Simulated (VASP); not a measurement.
Computed with PBE GGA with D4 dispersion, VASP's PBE PAW potentials (set 64) (plane waves; VASP 6.6.1).

VASP input:

**INCAR**
```
ALGO = Normal
EDIFF = 1E-7
ENCUT = 520
GGA = PE
ISIF = 2
ISMEAR = 1
IVDW = 13
LASPH = .True.
LCHARG = .False.
LREAL = .False.
LWAVE = .False.
NELM = 100
PREC = Accurate
SIGMA = 0.1
SYSTEM = K
```

**POSCAR**
```
K
1
   -2.6004942015     2.6004942015     2.6004942015
    2.6004942015    -2.6004942015     2.6004942015
    2.6004942015     2.6004942015    -2.6004942015
K
1
Direct
  0.0000000000   0.0000000000   0.0000000000
```

**KPOINTS**
```
kpoints
0
G
10 10 10
0 0 0
```

POTCAR, in this order: K_sv (PBE.64 set). Program: vasp_std.

Output of the run:

### OSZICAR
```
       N       E                     dE             d eps       ncg     rms          rms(c)
DAV:   1     0.441073068880E+02    0.44107E+02   -0.37226E+03   752   0.869E+02
DAV:   2     0.233414702163E+00   -0.43874E+02   -0.43522E+02   760   0.218E+02
DAV:   3    -0.102301642582E+01   -0.12564E+01   -0.12555E+01  1240   0.325E+01
DAV:   4    -0.104140883140E+01   -0.18392E-01   -0.18382E-01  1120   0.343E+00
DAV:   5    -0.104169121483E+01   -0.28238E-03   -0.28238E-03  1320   0.244E-01    0.211E+00
DAV:   6    -0.104168427576E+01    0.69391E-05   -0.15184E-03  1208   0.299E-01    0.131E+00
DAV:   7    -0.104204568140E+01   -0.36141E-03   -0.31231E-03  1160   0.424E-01    0.565E-02
DAV:   8    -0.104209786997E+01   -0.52189E-04   -0.14813E-04  1144   0.166E-01    0.188E-02
DAV:   9    -0.104211198269E+01   -0.14113E-04   -0.13460E-05  1096   0.329E-02    0.669E-03
DAV:  10    -0.104211125168E+01    0.73101E-06   -0.24244E-06  1144   0.143E-02    0.152E-03
DAV:  11    -0.104211121885E+01    0.32824E-07   -0.51337E-08  1016   0.280E-03
   1 F= -.11141932E+01 E0= -.11138410E+01  d E =-.105674E-02
```

**OUTCAR**
```
------------------------ aborting loop because EDIFF is reached ----------------------------------------
  Edisp (eV):   -0.07208
  FORCE on cell =-STRESS in cart. coord.  units (eV):
  Direction    XX          YY          ZZ          XY          YZ          ZX
  --------------------------------------------------------------------------------------
  Total       0.00472     0.00472     0.00472     0.00000     0.00000     0.00000
  in kB       0.10744     0.10744     0.10744     0.00000     0.00000     0.00000
  external pressure =        0.11 kB  Pullay stress =        0.00 kB
  volume of cell :       70.34
      direct lattice vectors                 reciprocal lattice vectors
    -2.600494202  2.600494202  2.600494202     0.000000000  0.192271146  0.192271146
     2.600494202 -2.600494202  2.600494202     0.192271146  0.000000000  0.192271146
     2.600494202  2.600494202 -2.600494202     0.192271146  0.192271146  0.000000000
 POSITION                                       TOTAL-FORCE (eV/Angst)
 -----------------------------------------------------------------------------------
      0.00000      0.00000      0.00000         0.000000     -0.000000      0.000000
 -----------------------------------------------------------------------------------
    total drift:                               -0.000000     -0.000000      0.000000
  FREE ENERGIE OF THE ION-ELECTRON SYSTEM (eV)
  ---------------------------------------------------
  free  energy   TOTEN  =        -1.1141932370 eV

  energy  without entropy=       -1.1131364981  energy(sigma->0) =       -1.11384099
```
(Selected blocks of OUTCAR.)

### OUTCAR
```
 val. band max:       -0.0282267240   @ k =   0.3000   0.2000   0.0000

 cond. band min:       0.0673178272   @ k =  -0.4000   0.4000   0.2000


 Fermi energy:        -0.0226334198

 k-point     1 :       0.0000    0.0000    0.0000
  band No.  band energies     occupation
      1     -32.1260      2.00000
      2     -15.5722      2.00000
      3     -15.5722      2.00000
      4     -15.5722      2.00000
      5      -2.2400      2.00000
      6       4.3181      0.00000
      7       4.3181      0.00000
      8       4.3181      0.00000

 k-point     2 :       0.1000    0.0000    0.0000
  band No.  band energies     occupation
      1     -32.1255      2.00000
      2     -15.5799      2.00000
      3     -15.5747      2.00000
      4     -15.5722      2.00000
      5      -2.1111      2.00000
      6       4.1181      0.00000
      7       4.1557      0.00000
      8       4.4228      0.00000

 k-point     3 :       0.2000    0.0000    0.0000
  band No.  band energies     occupation
      1     -32.1242      2.00000
      2     -15.5998      2.00000
      3     -15.5813      2.00000
      4     -15.5722      2.00000
      5      -1.7335      2.00000
      6       3.4003      0.00000
      7       3.8076      0.00000
      8       4.7324      0.00000

 k-point     4 :       0.3000    0.0000    0.0000
  band No.  band energies     occupation
      1     -32.1227      2.00000
      2     -15.6243      2.00000
      3     -15.5895      2.00000
      4     -15.5721      2.00000
      5      -1.1333      2.00000
      6       2.4789      0.00000
      7       3.4689      0.00000
      8       5.1116      0.00000

 k-point     5 :       0.4000    0.0000    0.0000
  band No.  band energies     occupation
      1     -32.1214      2.00000
      2     -15.6438      2.00000
      3     -15.5961      2.00000
      4     -15.5721      2.00000
      5      -0.3555      2.00003
      6       1.5254     -0.00000
      7       3.2399      0.00000
...
```

The compound is K in the bcc structure. It was relaxed first.
